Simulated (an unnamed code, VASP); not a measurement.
# SbP in two plane-wave programs

Wanted: the spread between two codes on one cell, functional and k mesh. The cell is generated by rule, not measured, and may not be a known phase. The cell is taken from a series of runs on this material, whose earlier steps may have relaxed, scaled, displaced or heated it; both programs get it as it stands.

Program: the unnamed code. Level of theory: plane waves, with VASP 6.6.1 beside it; PBEsol. Results are calculated unless marked as measured.

The structure was built from a prototype and need not be the compound's stable phase.

## 1. Starting point

Symmetry: Pm-3m, No. 221, cubic system. The conventional cell has a = 3.407 Å, b = 3.407 Å, c = 3.407 Å, α = 90.00°, β = 90.00°, γ = 90.00°. Nearest to Sb lie 8 P at 2.95 Å. Nearest to P lie 8 Sb at 2.95 Å. Farther neighbours are not listed.

## 2. The unnamed code: zone-centre phonons, PBEsol

The unnamed code runs on its default PAW (the set named soft_2) files.

Second derivatives magnify differences that forces hide, and they need a tight electronic threshold.

File input.yaml:

```yaml
crystal:
  lattice:
    - [3.4073349826, 0.0, 0.0]
    - [0.0, 3.4073349826, 0.0]
    - [0.0, 0.0, 3.4073349826]
  atoms:
    - { symbol: Sb, position: [0.0, 0.0, 0.0] }
    - { symbol: P, position: [0.5, 0.5, 0.5] }
kpoints:
  mp_grid: { grid: [12, 12, 12] }
hamiltonian:
  xc: pbesol
scf:
  occupations: { method: methfessel_paxton, width: 0.15 }
output:
  eigenvalues: true
phonons:
  method: dfpt
  qmesh: [4, 4, 4]
  temperatures: { t_max: 1000, t_step: 50 }
  qpath:
    path:
      - [[0.0, 0.0, 0.0], [0.0, 0.5, 0.0], [0.5, 0.5, 0.0], [0.0, 0.0, 0.0], [0.5, 0.5, 0.5], [0.0, 0.5, 0.0]]
      - [[0.5, 0.5, 0.5], [0.5, 0.5, 0.0]]
    npoints: 10
```

The run is started by

```
$ dft run input.yaml --threads 4 --pin off --max-ram 7168MiB --backend cpu --events-out ev --progress --plain --runs-dir out
```

Numbers of over 12 decimals in the logs are rounded to 6 here.

Output:

```text
Engine: dft, aarch64-unknown-linux-gnu
Pseudopotentials: kind: paw
Pseudopotential: Sb, paw, valence charge 15, recommended cutoff 420 eV (normal), Sb.paw
Pseudopotential: P, paw, valence charge 5, recommended cutoff 420 eV (normal), P.paw
Functional definition: PBEsol
  exchange = pbesol_x
  correlation = pbesol_c
Crystal: 2 atoms, lattice volume = 39.559 Å³
Basis set: ecut = 420 eV, 751 PW (Γ), exchange–correlation on 48×48×48 points (8 copies of the dense FFT grid, shifted against one another)
Bands: 14, of which v1, the nominal top of the filled ones, is band 10 counted from 1 (9 counted from 0)
Symmetry: 48 space group operations
k-points: 84 of 1728
Non-local potential: Sb, projectors of the file, l = 0: 2, l = 1: 2, l = 2: 2, l = 3: 2
Non-local potential: P, projectors of the file, l = 0: 2, l = 1: 2, l = 2: 2
PAW form: soft (Blöchl's): semilocal exchange-correlation on the pseudo side does not see the compensation charge
PAW frozen core: Sb, regenerated for the run's functional, and the local potential with it (the file was generated under x = pbe(κ = 0.804, μ = 0.219515), c = pbe(β = 0.066725))
PAW frozen core: P, regenerated for the run's functional, and the local potential with it (the file was generated under x = pbe(κ = 0.804, μ = 0.219515), c = pbe(β = 0.066725))
PAW one-centre angular grid: Sb, 590 points (default); XC on 64 Gauss nodes
PAW one-centre angular grid: P, 110 points (default); XC on 64 Gauss nodes
Initial density: superposition of atomic densities (neutral atoms: chi_scale 0, normalization atom), corrected by the library's trained network
Initial wavefunctions: pseudopotential atomic-orbital guess
Functional: x = pbesol(κ = 0.804, μ = 0.123457), c = pbesol(β = 0.046)
SCF iter   1: F=—  HF=-7147.366550 eV  |F-HF|=—  |Δ(HF+E_count)|=         —  Δρ=7.32e-3  dr2=4.40e-2  ethr=1.77e-3  ⟨swp⟩=5.4  Hψ=6776  notcnv=0
preconditioner: auto → none  [metal: Δε(μ)=0.016 eV  Ē_g=9.622 eV  σ=0.150 eV  W_gap=0.09  n_scr=6 (ndim 8)  ℏωp=18.7 eV  f_vac=0.000  D(μ)=1.07/eV (n_scr^D=6)  sad-step TF]
SCF iter   2: F=—  HF=-7147.361218 eV  |F-HF|=—  |Δ(HF+E_count)|=   5.33e-3  S|Δr|=    0.00e0  Δρ=5.70e-3  dr2=2.81e-2  ethr=2.20e-4  ⟨swp⟩=1.0  Hψ=1849  notcnv=0
SCF iter   3: F=—  HF=-7147.354161 eV  |F-HF|=—  |Δ(HF+E_count)|=   7.06e-3  S|Δr|=    0.00e0  Δρ=1.84e-3  dr2=2.98e-3  ethr=1.40e-4  ⟨swp⟩=1.1  Hψ=1177  notcnv=0
SCF iter   4: F=—  HF=-7147.353588 eV  |F-HF|=—  |Δ(HF+E_count)|=   5.73e-4  S|Δr|=    0.00e0  Δρ=2.48e-4  dr2=2.84e-5  ethr=1.49e-5  ⟨swp⟩=2.0  Hψ=1477  notcnv=0
SCF iter   5: F=—  HF=-7147.353576 eV  |F-HF|=—  |Δ(HF+E_count)|=   1.23e-5  S|Δr|=    0.00e0  Δρ=7.58e-5  dr2=7.44e-7  ethr=1.42e-7  ⟨swp⟩=2.0  Hψ=2008  notcnv=0
SCF iter   6: F=—  HF=-7147.353575 eV  |F-HF|=—  |Δ(HF+E_count)|=   7.76e-7  S|Δr|=    0.00e0  Δρ=1.14e-5  dr2=1.06e-7  ethr=3.72e-9  ⟨swp⟩=2.0  Hψ=2033  notcnv=0
SCF iter   7: F=—  HF=-7147.353575 eV  |F-HF|=—  |Δ(HF+E_count)|=   2.80e-8  S|Δr|=    0.00e0  Δρ=1.78e-6  dr2=2.72e-9  ethr=5.30e-10  ⟨swp⟩=1.9  Hψ=1384  notcnv=0
SCF iter   8: F=—  HF=-7147.353575 eV  |F-HF|=—  |Δ(HF+E_count)|=  6.68e-10  S|Δr|=    0.00e0  Δρ=1.84e-7  dr2=2.08e-11  ethr=1.36e-11  ⟨swp⟩=2.0  Hψ=1469  notcnv=0
SCF iter   9: F=-7147.353575 eV  HF=-7147.353575 eV  |F-HF|=9.09e-13  |Δ(HF+E_count)|=  5.46e-12  S|Δr|=    0.00e0  Δρ=1.85e-8  dr2=1.46e-13  ethr=1.00e-12  ⟨swp⟩=8.0  Hψ=6127  notcnv=0
SCF 1 converged in 9 iterations: F = -7147.353575 eV  dr2 = 1.46e-13
  greatest PAW one-centre occupation: 0.997 electrons in one spin orbital (limit 2), on the Sb atom at site 0 (counted from 0), in its partial waves of l = 2
Initial density: read from a saved state, or passed on in memory by an earlier SCF of this step, an earlier step, the calling program or the single point that the run made first
iter 1 solved again at ethr=7.73e-8 eV; its pass at ethr=3.10e-3 eV (dr2=1.55e-5 eV) is discarded
SCF iter   1: F=—  HF=-7147.353576 eV  |F-HF|=—  |Δ(HF+E_count)|=         —  Δρ=6.76e-7  dr2=9.65e-11  ethr=7.73e-8  ⟨swp⟩=3.8  Hψ=10525  notcnv=0
eigensolver tolerance schedule: the retry pair's looser diagonalisation over-reported the residual by 160259.94 of it (diagonalisation noise at an unbounded share of the residual, at the tolerance the schedule requests for it); recorded, not acted on — ethr = c·dr2/N_el stays at c = 1.0e-1
preconditioner: auto → none  [metal: Δε(μ)=0.036 eV  Ē_g=9.624 eV  σ=0.150 eV  W_gap=0.20  n_scr=6 (ndim 8)  ℏωp=18.7 eV  f_vac=0.000  D(μ)=1.14/eV (n_scr^D=6)]
SCF iter   2: F=—  HF=-7147.353575 eV  |F-HF|=—  |Δ(HF+E_count)|=   5.41e-7  S|Δr|=    0.00e0  Δρ=5.36e-7  dr2=6.80e-11  ethr=1.00e-12  ⟨swp⟩=3.3  Hψ=2717  notcnv=0
SCF iter   3: F=—  HF=-7147.353575 eV  |F-HF|=—  |Δ(HF+E_count)|=  3.55e-11  S|Δr|=    0.00e0  Δρ=2.92e-7  dr2=1.88e-11  ethr=1.00e-12  ⟨swp⟩=1.0  Hψ=1182  notcnv=0
SCF iter   4: F=-7147.353575 eV  HF=-7147.353575 eV  |F-HF|=9.09e-12  |Δ(HF+E_count)|=  7.28e-12  S|Δr|=    0.00e0  Δρ=1.42e-7  dr2=3.96e-12  ethr=1.00e-12  ⟨swp⟩=4.3  Hψ=3618  notcnv=0
SCF 2 converged in 4 iterations: F = -7147.353575 eV  dr2 = 3.96e-12
phonons: the bands overlap, so this run is a metal and interpolates without the dipole-dipole term. If the crystal is really an insulator or semiconductor, its LO-TO splitting is missing
[...]
NSCF: frozen V_eff on 1176 k-points
DFPT response loops at q = (0, 0, 0.25) (fractional): mixed as the last ones told, above
NSCF: frozen V_eff on 686 k-points
DFPT response loops at q = (0, 0, -0.5) (fractional): mixed as the last ones told, above
NSCF: frozen V_eff on 2016 k-points
DFPT response loops at q = (0, 0.25, 0.25) (fractional): mixed as the last ones told, above
NSCF: frozen V_eff on 1176 k-points
DFPT response loops at q = (0, 0.25, -0.5) (fractional): mixed as the last ones told, above
NSCF: frozen V_eff on 686 k-points
DFPT response loops at q = (0, -0.5, -0.5) (fractional): mixed as the last ones told, above
NSCF: frozen V_eff on 1872 k-points
DFPT response loops at q = (0.25, 0.25, 0.25) (fractional): mixed as the last ones told, above
NSCF: frozen V_eff on 2016 k-points
DFPT response loops at q = (0.25, 0.25, -0.5) (fractional): mixed as the last ones told, above
NSCF: frozen V_eff on 1176 k-points
DFPT response loops at q = (0.25, -0.5, -0.5) (fractional): mixed as the last ones told, above
NSCF: frozen V_eff on 392 k-points
DFPT response loops at q = (-0.5, -0.5, -0.5) (fractional): mixed as the last ones told, above
SCF converged after 9 iterations
Stability not checked: this state was not tested for a lower state beside it, because cold or Methfessel-Paxton smearing, or corrected tetrahedra, fill the levels in a way that the test cannot read (fill_not_monotonic; see scf.lower_state_search)
Free energy (F): -7147.353575 eV
Harris-Foulkes:  -7147.353575 eV  (|F-HF|=9.09e-13)
Internal energy: -7147.353937 eV  (E = F + TS)
E sigma→0 (E₀):  -7147.353665 eV
Entropy (-TS):   0.000362 eV (0.181 meV/atom)
Fermi energy:    11.929160 eV
--- Per-component energies (eV) ---
  E_band       = -111.410793
  E_kinetic    = 276.930024
  E_local      = -1507.055897  (includes V_loc(G=0)·N_el)
  E_nonlocal   = 397.735419
  E_hartree    = 689.584063
  E_xc         = -198.916637
  E_vxc        = -157.891153  (∫ρ·V_xc dr)
  E_paw        = -5053.002691  (= ΣΔE_a)
  E_vpaw       = -500.297327  (= ΣTr[D̂ρ^β])
  E_aug_tail   = 0.000001  (compensation charges beyond the density's cutoff)
  E_ewald      = -1753.006171
  E_core_change = 0.377953  (= ΣΔE_core)
  E_smearing   = 0.000362  (= −TS)
  E_closure    = -0.000000  (closes the sum)
  Σ components = -7147.353575   (vs F -7147.353575, Δ=0.00e0)
--- Band table (eV; the first three rows and the last of 84) ---
  k-point 0: bands = [... 6 lower, 6.9155, 9.6852, 9.6852, 9.6852, 14.9456, 14.9456, 18.5027, 18.5027]
  k-point 1: bands = [... 6 lower, 6.4993, 9.7283, 9.7716, 9.7716, 15.0222, 15.4907, 18.1563, 18.1733]
  k-point 2: bands = [... 6 lower, 5.4795, 9.9138, 10.0284, 10.0284, 15.2511, 16.4087, 17.3301, 17.3301]
  k-point 83: bands = [... 6 lower, 5.0699, 8.5798, 8.5798, 8.5798, 8.7281, 8.7281, 8.7281, 28.0563]
--- Phonons (Γ-DFPT): 2 representative perturbations + reference (Σ response iterations 5) ---
  ASR residual: 2.507e-5 → 0.000e0 eV/Å²; symmetrization residual: 5.521e-6 eV/Å²
  ASR residual per site (eV/Å²): 1.69e-5 2.51e-5
  Γ frequencies (cm⁻¹): -45.15 -45.15 -45.15 0.00 0.00 0.00
--- Phonons (arbitrary-q DFPT): 10 irreducible q on the 4×4×4 mesh ---
  q = [0.0000, 0.0000, 0.0000] (star 1, of the zone-centre solve; hermiticity 5.96e-5, symmetrization 1.18e-10): -45.15 -45.15 -45.15 -0.00 -0.00 0.00
  q = [0.0000, 0.0000, 0.2500] (star 6, 4 solved perturbations in 1848 linear systems a pass and spin channel, the states on 588 of 1728 k-point pairs; hermiticity 6.48e-6, symmetrization 2.11e-12): -82.89 -82.89 38.33 38.33 55.53 114.69
  q = [0.0000, 0.0000, -0.5000] (star 3, 4 solved perturbations in 1078 linear systems a pass and spin channel, the states on 343 of 1728 k-point pairs; hermiticity 2.06e-8, symmetrization 1.06e-8): -29.74 -29.74 -17.21 -17.21 131.46 195.96
  q = [0.0000, 0.2500, 0.2500] (star 12, 4 solved perturbations in 3108 linear systems a pass and spin channel, the states on 1008 of 1728 k-point pairs; hermiticity 7.40e-6, symmetrization 8.90e-13): -82.68 -80.17 19.75 68.08 70.24 143.83
  q = [0.0000, 0.2500, -0.5000] (star 12, 6 solved perturbations on 588 of 1728 k-point pairs; hermiticity 3.03e-6, symmetrization 6.87e-9): -112.27 -45.45 63.75 94.07 114.13 154.09
  q = [0.0000, -0.5000, -0.5000] (star 3, 4 solved perturbations in 1078 linear systems a pass and spin channel, the states on 343 of 1728 k-point pairs; hermiticity 8.98e-7, symmetrization 1.91e-10): -150.84 -72.51 50.66 50.66 80.63 80.63
  q = [0.2500, 0.2500, 0.2500] (star 8, 2 solved perturbations on 936 of 1728 k-point pairs; hermiticity 7.66e-6, symmetrization 3.28e-12): 58.24 70.16 70.16 95.51 108.73 108.73
  q = [0.2500, 0.2500, -0.5000] (star 12, 4 solved perturbations in 3108 linear systems a pass and spin channel, the states on 1008 of 1728 k-point pairs; hermiticity 3.59e-6, symmetrization 6.18e-9): 39.57 71.24 78.51 105.00 135.95 150.44
  q = [0.2500, -0.5000, -0.5000] (star 6, 4 solved perturbations in 1848 linear systems a pass and spin channel, the states on 588 of 1728 k-point pairs; hermiticity 7.43e-7, symmetrization 2.04e-8): 48.48 91.21 91.21 96.93 122.23 122.23
  q = [-0.5000, -0.5000, -0.5000] (star 1, 2 solved perturbations on 196 of 1728 k-point pairs; hermiticity 1.73e-10, symmetrization 8.63e-11): 105.29 105.29 105.29 181.75 181.75 181.75
  sum rule: each row above includes the acoustic sum rule's correction from the zone centre's row sums; it moved no ω² by more than (0.47 cm⁻¹)²
  mesh force constants: q→R imaginary residual 6.77e-19; ASR residual 2.507e-5 → 0.000e0 eV/Å²; symmetrization residual 1.776e-15 eV/Å²
  interpolated dispersion: 62 rows × 6 modes
  density of states and harmonic sums: on the 20×20×20 q-mesh, interpolated from the force constants of a 4×4×4 supercell (no non-analytic term)
  largest difference from the sums on the solved wave vectors: F 1.02e-2 eV, S 2.06e-5 and C_V 1.03e-5 eV/K
  zero-point energy: 0.025650 eV/cell   skipped modes (ω ≤ 0): 419, of them read as no rigid motion or as one in doubt: 416 (1.432e0 modes/cell left out, lowest -150.84 cm⁻¹)   left out of the sums: 2.39e-1 of the cell's modes: C_V's classical limit lies that fraction below 3 k_B per atom; for a crystal, a wire or a layer, F and S can be off by more, and a phonons.interpolated_qmesh denser along its periods is the remedy for the sampling
```

It took 2.5 min on 4 threads of Arm Neoverse V2, shared host.

Reading the cycles: dr2 is the Hartree energy of the density residual (eV), the measure of convergence; HF is the Harris–Foulkes estimate of the energy, which meets the free energy F at convergence.

(Part 1 of 2 ends here.)

[Lines on the potential files, build, host, timing and source positions are cut from VASP's logs without a mark.]

[Logs are printed without paths, hosts, clocks, repeated set-up lines and the standing remarks that a program may print on its own settings, such as how far it seeks lower states.]

[Hosts, paths, dates, database ids (printed as entryN), source tags and the programs' standing remarks are cut or masked in the printed files.]

[VASP runs that did not converge can be left out without a line of their own.]
